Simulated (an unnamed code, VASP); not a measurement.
# SiC (honeycomb SiC, 1 layer): VASP beside the unnamed code, part 2 of 2

One calculation is typed for both programs; each brings its own data sets. How far apart do they land? The structure shown is the end of the unnamed-code relaxation below.

VASP 6.6.1 and the unnamed code.

So far: The starting structure; the unnamed code: relaxation, PBE.

## 3. VASP: single point, PBE

Level of this step: PBE; plane waves and PAW (C, Si) (VASP).

The same cell, functional, mesh and smearing now go to VASP, with its own data sets.

Lines of VASP's logs that name or quote its potential files are left out.

INCAR reads:

```
SYSTEM = SiC
PREC = Accurate
ENCUT = 600
EDIFF = 1E-06
NELM = 120
ISMEAR = -1
SIGMA = 0.05
LREAL = .FALSE.
ALGO = Normal
GGA = PE
NBANDS = 10
LORBIT = 11
LWAVE = .FALSE.
LCHARG = .FALSE.
ISIF = 2
LDIPOL = .TRUE.
IDIPOL = 3
DIPOL = 0.5 0.5 0.5
LVHAR = .TRUE.
LASPH = .TRUE.
GGA_COMPAT = .FALSE.
EFERMI = MIDGAP
NELMDL = -8
```

POSCAR reads:

```
SiC
1.0
    3.0966240271      0.0000000000      0.0000000000
   -1.5483120135      2.6817550734      0.0000000000
    0.0000000000      0.0000000000     22.0000000000
C Si
1 1
Direct
    0.6666666667      0.3333333333      0.5000004951
    0.3333333333      0.6666666667      0.4999995049
```

KPOINTS reads:

```
Automatic mesh
0
Gamma
12 12 1
0 0 0
```

Potentials, in the order of the species: C and Si (PBE family, release 64).

Command:

```console
$ mpirun -np 1 vasp_std
```

Numbers of over 12 decimals in the logs are rounded to 6 here.

Log:

```text
[banner, memory and clock lines left out]
running    1 mpi-ranks, on    1 nodes
 distrk:  each k-point on    1 cores,    1 groups
 distr:  one band on    1 cores,    1 groups

 POSCAR found type information on POSCAR C Si
 POSCAR found :  2 types and       2 ions
 LDA part: xc-table for (Slater+PW92), standard interpolation
 POSCAR, INCAR and KPOINTS ok, starting setup
 FFT: planning ... GRIDC
 FFT: planning ... GRID_SOFT
 FFT: planning ... GRID
 WAVECAR not read
 entering main loop
       N       E                     dE             d eps       ncg     rms          rms(c)
DAV:   1     0.548819630858E+02    0.54882E+02   -0.28622E+03   380   0.600E+02
DAV:   2    -0.874386719245E+01   -0.63626E+02   -0.53366E+02   538   0.103E+02
DAV:   3    -0.167405588137E+02   -0.79967E+01   -0.79815E+01   540   0.474E+01
DAV:   4    -0.168956300238E+02   -0.15507E+00   -0.15505E+00   596   0.795E+00
DAV:   5    -0.168963599988E+02   -0.72998E-03   -0.72996E-03   538   0.538E-01
DAV:   6    -0.168963665465E+02   -0.65477E-05   -0.65476E-05   656   0.467E-02
DAV:   7    -0.168963665579E+02   -0.11437E-07   -0.11449E-07   590   0.196E-03
DAV:   8    -0.168963665580E+02   -0.92086E-10   -0.11993E-09   642   0.154E-04    0.970E+00
DAV:   9    -0.142139345783E+02    0.26824E+01   -0.12814E+01   490   0.153E+01    0.375E+00
DAV:  10    -0.141182060169E+02    0.95729E-01   -0.34290E-01   608   0.330E+00    0.195E+00
DAV:  11    -0.140641217441E+02    0.54084E-01   -0.76656E-02   604   0.154E+00    0.385E-01
DAV:  12    -0.140575730130E+02    0.65487E-02   -0.68583E-03   584   0.403E-01    0.186E-01
DAV:  13    -0.140527363562E+02    0.48367E-02   -0.42930E-03   582   0.261E-01    0.778E-02
DAV:  14    -0.140525206580E+02    0.21570E-03   -0.48934E-04   560   0.113E-01    0.508E-02
DAV:  15    -0.140530445902E+02   -0.52393E-03   -0.12084E-03   508   0.136E-01    0.326E-02
DAV:  16    -0.140533889666E+02   -0.34438E-03   -0.47849E-05   488   0.322E-02    0.242E-02
DAV:  17    -0.140542772119E+02   -0.88825E-03   -0.97967E-05   452   0.441E-02    0.173E-02
DAV:  18    -0.140544565484E+02   -0.17934E-03   -0.75263E-06   550   0.127E-02    0.767E-03
DAV:  19    -0.140548622941E+02   -0.40575E-03   -0.64505E-05   484   0.260E-02    0.643E-03
DAV:  20    -0.140548960555E+02   -0.33761E-04   -0.25091E-06   554   0.622E-03    0.236E-03
DAV:  21    -0.140549217823E+02   -0.25727E-04   -0.17303E-06   484   0.429E-03    0.247E-03
DAV:  22    -0.140549252568E+02   -0.34745E-05   -0.15221E-07   532   0.167E-03    0.116E-03
DAV:  23    -0.140549263121E+02   -0.10553E-05   -0.34405E-08   494   0.852E-04    0.742E-04
DAV:  24    -0.140549265046E+02   -0.19257E-06   -0.44018E-09   472   0.312E-04
   1 F= -.14054927E+02 E0= -.14054927E+02  d E =-.148767E-11
```

Hardware: 1 MPI rank of AMD EPYC 9R45 (Zen 5), shared host.

OUTCAR, selected parts (step 3):

```text
ion  position               nearest neighbor table
   1  0.667  0.333  0.500-   2 1.79   2 1.79   2 1.79
   2  0.333  0.667  0.500-   1 1.79   1 1.79   1 1.79

  LATTYP: Found a hexagonal cell.
 ALAT       =     3.0966240271
 C/A-ratio  =     7.1045111733

 Subroutine GETGRP returns: Found 12 space group operations
 (whereof 12 operations were pure point group operations)

The static configuration has the point symmetry D_3h.

 Found     19 irreducible k-points:

   k-points           NKPTS =     19   k-points in BZ     NKDIM =     19   number of bands    NBANDS=     10

   dimension x,y,z NGX =    28 NGY =   28 NGZ =  180
   dimension x,y,z NGXF=    56 NGYF=   56 NGZF=  360

   ENCUT  =  600.0 eV  44.10 Ry    6.64 a.u.   6.18  6.18 43.94*2*pi/ulx,y,z

   NELECT =       8.0000    total number of electrons

 k-points in reciprocal lattice and weights: Automatic mesh
   0.00000000  0.00000000  0.00000000       0.007
   0.08333333  0.00000000  0.00000000       0.042
   0.16666667  0.00000000  0.00000000       0.042
   0.25000000 -0.00000000  0.00000000       0.042
   0.33333333  0.00000000  0.00000000       0.042
   0.41666667  0.00000000  0.00000000       0.042
   0.50000000 -0.00000000  0.00000000       0.021
   0.08333333  0.08333333  0.00000000       0.042
   0.16666667  0.08333333  0.00000000       0.083
[...]
0.33333333  0.25000000  0.00000000       0.083
   0.33333333  0.33333333  0.00000000       0.014

 dipolmoment           0.000000      0.000000      0.000003 electrons x Angstroem

 average (electrostatic) potential at core
       1 -56.6573       2 -92.2563

 E-fermi :  -2.2622

 k-point     1 :       0.0000    0.0000    0.0000
  band No.  band energies     occupation
      1     -17.2118      2.00000
      2      -7.2931      2.00000
      3      -4.8641      2.00000
      4      -4.8641      2.00000
      5      -0.4665      0.00000
      6       1.1904      0.00000
      7       1.5280      0.00000
      8       2.1643      0.00000
      9       2.2999      0.00000
    ...

 k-point     2 :       0.0833    0.0000    0.0000
  band No.  band energies     occupation
      1     -17.0977      2.00000
      2      -7.1735      2.00000
      3      -5.3650      2.00000
      4      -4.9993      2.00000
      5      -0.2766      0.00000
      6       1.3207      0.00000
      7       1.6780      0.00000
      8       2.3303      0.00000
      9       2.4308      0.00000
    ...

 k-point     3 :       0.1667    0.0000    0.0000
  band No.  band energies     occupation
      1     -16.7593      2.00000
      2      -6.8187      2.00000
      3      -6.5658      2.00000
      4      -5.3343      2.00000
      5       0.1624      0.00000
      6       1.6850      0.00000
      7       2.0884      0.00000
      8       2.5135      0.00000
      9       2.7851      0.00000
    ...

  Total       -0.0363761     -0.0363761     -0.0178398     -0.0000000     -0.0000000     -0.0000000
  in kB       -0.3190039     -0.3190039     -0.1564482     -0.0000000     -0.0000000     -0.0000000
  external PRESSURE =      -0.2648187 kB  Pullay stress =       0.0000000 kB

  energy-cutoff  :      600.00
  volume of cell :      182.70
      direct lattice vectors                 reciprocal lattice vectors
     3.096624027  0.000000000  0.000000000     0.322932326  0.186445065  0.000000000
    -1.548312013  2.681755073  0.000000000     0.000000000  0.372890131  0.000000000
     0.000000000  0.000000000 22.000000000     0.000000000  0.000000000  0.045454545

 POSITION                                       TOTAL-FORCE (eV/Angst)
 -----------------------------------------------------------------------------------
      1.54831      0.89392     11.00001        -0.000000      0.000000      0.000000
     -0.00000      1.78784     10.99999         0.000000      0.000000      0.000000
 -----------------------------------------------------------------------------------
    total drift:                                0.000000     -0.000000     -0.002391

  FREE ENERGIE OF THE ION-ELECTRON SYSTEM (eV)
  ---------------------------------------------------
  free  energy   TOTEN  =       -14.0549265046 eV

  energy  without entropy=      -14.0549265046  energy(sigma->0) =      -14.05492650

 vacuum level on the upper side and lower side of the slab         1.500         1.500

 total charge
# of ion       s       p       d       tot
------------------------------------------
    1        0.846   1.689   0.000   2.535
    2        0.738   0.978   0.000   1.716
--------------------------------------------------
tot          1.584   2.667   0.000   4.251

[... 3 further parts left out ...]
```

## 4. Comparison

Known differences besides the potentials themselves: the cutoff is 420 eV in the unnamed code and 600 eV in VASP; the unnamed code's pressure holds a Pulay correction, VASP's none. Total energies have different zeros and are not compared.

Compared:

```
              quantity  unnamed  VASP  difference
        pressure (GPa)    0.00  -0.03       +0.03
gap on the k mesh (eV)   2.544  2.536      +0.008
```

A gap on the mesh is an upper bound, since the band edges may lie between its points. Where the cell holds vacuum, a pressure given here is an average over it and none of the material.

## 5. Outcome

- difference in gap on the k mesh (single point, PBE): 0.0080 eV

What this shows: The difference in gap on the k mesh is 0.0080 eV (single point, PBE), within the 0.08 eV picked in this series as the mark of a large difference. Such differences can come from data sets, numerical settings and the points named under the comparisons, not from the functional's error against experiment.

[Lines on the potential files, build, host, timing and source positions are cut from VASP's logs without a mark.]

[Logs are printed without paths, hosts, clocks, repeated set-up lines and the standing remarks that a program may print on its own settings, such as how far it seeks lower states.]

[Hosts, paths, dates, database ids (printed as entryN), source tags and the programs' standing remarks are cut or masked in the printed files.]

[VASP runs that did not converge can be left out without a line of their own.]
